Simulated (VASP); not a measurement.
Calculation: PBEsol GGA, VASP's PBE PAW potentials (set 64) (plane waves; VASP 6.6.1).

VASP input:

File KPOINTS:
```
Automatic mesh
0
Gamma
15 15 8
0 0 0
```

**INCAR**
```
SYSTEM = ZrSe2
ISMEAR = 0   ! Gaussian
PREC = Accurate
NEDOS = 1001
ENCUT = 400   ! plane-wave cut-off (eV)
CSHIFT = 0.1
LCHARG = .FALSE.
ALGO = Normal
LOPTICS = .TRUE.
SIGMA = 0.01   ! width (eV)
LASPH = .TRUE.   ! aspherical one-centre terms
LMAXMIX = 4
GGA = PS
NELM = 100   ! most electronic steps
EDIFF = 1E-7   ! SCF stop (eV)
NBANDS = 48
LREAL = .FALSE.
LWAVE = .FALSE.
```

POSCAR:
```
ZrSe2
12.2929690
  0.1520821603  -0.2634140467   0.0000000000
  0.1520821603   0.2634140467   0.0000000000
  0.0000000000   0.0000000000   0.4999999954
Zr Se
1 2
direct
  1.0000000000   1.0000000000   0.0000000000
  0.3333330000   0.6666670000   0.2576312748
  0.6666670000   0.3333330000   0.7423687252
```

POTCAR, in this order: Zr_sv Se (PBE.64 set). Program: vasp_std.

Task: What will the output report for the number of irreducible k-points (NKPTS), largest plane-wave count, number of space-group operations, FFT grid (NGX, NGY, NGZ)?

Result: 
| Property | Value |
|---|---|
| number of irreducible k-points (NKPTS) | 192 |
| largest plane-wave count | 1374 |
| number of space-group operations | 12 |
| FFT grid (NGX, NGY, NGZ) | 24 × 24 × 40 |

The compound is ZrSe2 in the 1T layered structure. It was relaxed first.
